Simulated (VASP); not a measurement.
These are optB88-vdW, VASP's PBE PAW potentials (set 64) (plane waves; VASP) values and carry that method's errors.

A VASP calculation is set up with these files.

**KPOINTS**
```
Automatic mesh
0
Gamma
16 16 16
0 0 0
```

File POSCAR:
```
Pd
1
    0.0000000000     1.9883302942     1.9883302942
    1.9883302942     0.0000000000     1.9883302942
    1.9883302942     1.9883302942     0.0000000000
Pd
1
Direct
  0.0000000000   0.0000000000   0.0000000000
```

### INCAR
```
LREAL = .False.   # projection in real space or not
NELM = 100
ALGO = Normal   # blocked Davidson
LASPH = .True.   # aspherical one-centre terms
SIGMA = 0.1
ENCUT = 520   # plane-wave cut-off (eV)
LCHARG = .False.
EDIFF = 1E-7
GGA = BO
LMAXMIX = 4
LUSE_VDW = .True.
PARAM2 = 0.22
SYSTEM = Pd
PREC = Accurate
AGGAC = 0.0
ISMEAR = 1
LWAVE = .False.
ISIF = 2   # forces and stress, cell fixed
PARAM1 = 0.1833333333
```

POTCAR, in this order: Pd (PBE.64 set). Program: vasp_std.

Output of the run:

### OUTCAR
```
 ion  position               nearest neighbor table
   1  0.000  0.000  0.000-
  LATTYP: Found a face centered cubic cell.
 ALAT       =     3.9766605884
 Subroutine PRICEL returns:
 Original cell was already a primitive cell.
 Subroutine GETGRP returns: Found 48 space group operations
The static configuration has the point symmetry O_h .
The dynamic configuration has the point symmetry O_h .
 Subroutine INISYM returns: Found 48 space group operations
 Subroutine IBZKPT returns following result:
 Found    145 irreducible k-points:

 Following reciprocal coordinates:
            Coordinates               Weight
  0.000000  0.000000  0.000000      1.000000
  0.062500  0.000000  0.000000      8.000000
  0.125000  0.000000  0.000000      8.000000
  0.187500  0.000000  0.000000      8.000000
  0.250000  0.000000  0.000000      8.000000
  0.312500  0.000000  0.000000      8.000000
  0.375000  0.000000  0.000000      8.000000
  0.437500  0.000000  0.000000      8.000000
  0.500000  0.000000  0.000000      4.000000
  0.062500  0.062500  0.000000      6.000000
...
```

### OSZICAR
```
       N       E                     dE             d eps       ncg     rms          rms(c)
DAV:   1     0.420092230086E+02    0.42009E+02   -0.52491E+03  2618   0.103E+03
DAV:   2    -0.204188861824E+01   -0.44051E+02   -0.42901E+02  2755   0.192E+02
DAV:   3    -0.244256384050E+01   -0.40068E+00   -0.39776E+00  3091   0.213E+01
DAV:   4    -0.244447168938E+01   -0.19078E-02   -0.19076E-02  3040   0.135E+00
DAV:   5    -0.244449602477E+01   -0.24335E-04   -0.24335E-04  3089   0.131E-01    0.625E+00
DAV:   6    -0.222559567903E+01    0.21890E+00   -0.11382E+00  2669   0.974E+00    0.303E+00
DAV:   7    -0.221810009775E+01    0.74956E-02   -0.31401E-03  2839   0.684E-01    0.167E+00
DAV:   8    -0.221492466299E+01    0.31754E-02   -0.97634E-04  2754   0.270E-01    0.243E-02
DAV:   9    -0.221493187559E+01   -0.72126E-05   -0.75981E-06  3789   0.277E-02    0.914E-03
DAV:  10    -0.221493512708E+01   -0.32515E-05   -0.18955E-06  2772   0.172E-02    0.143E-03
DAV:  11    -0.221493505893E+01    0.68158E-07   -0.22465E-08  1896   0.127E-03
   1 F= -.22149351E+01 E0= -.22147426E+01  d E =-.577278E-03
```

OUTCAR:
```
------------------------ aborting loop because EDIFF is reached ----------------------------------------
  FORCE on cell =-STRESS in cart. coord.  units (eV):
  Direction    XX          YY          ZZ          XY          YZ          ZX
  --------------------------------------------------------------------------------------
  Total       -0.4810088     -0.4810088     -0.4810088      0.0000000      0.0000000     -0.0000000
  in kB      -49.0194047    -49.0194047    -49.0194047      0.0000000      0.0000000     -0.0000000
  external PRESSURE =     -49.0194047 kB  Pullay stress =       0.0000000 kB
  volume of cell :       15.72
      direct lattice vectors                 reciprocal lattice vectors
     0.000000000  1.988330294  1.988330294    -0.251467275  0.251467275  0.251467275
     1.988330294  0.000000000  1.988330294     0.251467275 -0.251467275  0.251467275
     1.988330294  1.988330294  0.000000000     0.251467275  0.251467275 -0.251467275
 POSITION                                       TOTAL-FORCE (eV/Angst)
 -----------------------------------------------------------------------------------
      0.00000      0.00000      0.00000         0.000000      0.000000      0.000000
 -----------------------------------------------------------------------------------
    total drift:                               -0.000000      0.000000      0.000000
  FREE ENERGIE OF THE ION-ELECTRON SYSTEM (eV)
  ---------------------------------------------------
  free  energy   TOTEN  =        -2.2149350589 eV

  energy  without entropy=       -2.2143577812  energy(sigma->0) =       -2.21474263
```
(Selected blocks of OUTCAR.)

OUTCAR:
```
 val. band max:        8.6063347701   @ k =  -0.3125   0.3750   0.1875

 cond. band min:       8.6153414205   @ k =   0.5000   0.3750   0.0625


 Fermi energy:         8.6119635515

 k-point     1 :       0.0000    0.0000    0.0000
  band No.  band energies     occupation
      1       2.0209      2.00000
      2       6.0493      2.00000
      3       6.0493      2.00000
      4       6.0493      2.00000
      5       7.4894      2.00000
      6       7.4894      2.00000
      7      25.9990      0.00000
      8      30.2404      0.00000
      9      30.2404      0.00000

 k-point     2 :       0.0625    0.0000    0.0000
  band No.  band energies     occupation
      1       2.1554      2.00000
      2       6.0058      2.00000
      3       6.0941      2.00000
      4       6.0941      2.00000
      5       7.4690      2.00000
      6       7.4690      2.00000
      7      26.1205      0.00000
      8      29.3395      0.00000
      9      30.3767      0.00000

 k-point     3 :       0.1250    0.0000    0.0000
  band No.  band energies     occupation
      1       2.5402      2.00000
      2       5.9049      2.00000
      3       6.2057      2.00000
      4       6.2057      2.00000
      5       7.4329      2.00000
      6       7.4329      2.00000
      7      26.2482      0.00000
      8      27.6755      0.00000
      9      30.7487      0.00000

 k-point     4 :       0.1875    0.0000    0.0000
  band No.  band energies     occupation
      1       3.0997      2.00000
      2       5.8480      2.00000
      3       6.3091      2.00000
      4       6.3091      2.00000
      5       7.4594      2.00000
      6       7.4594      2.00000
      7      24.9142      0.00000
      8      27.1170      0.00000
      9      31.2185      0.00000

 k-point     5 :       0.2500    0.0000    0.0000
  band No.  band energies     occupation
      1       3.6337      2.00000
      2       6.0600      2.00000
      3       6.3144      2.00000
...
```

The compound is Pd in the fcc structure. This cell is one point of a volume scan, at 1.03 of the reference volume.
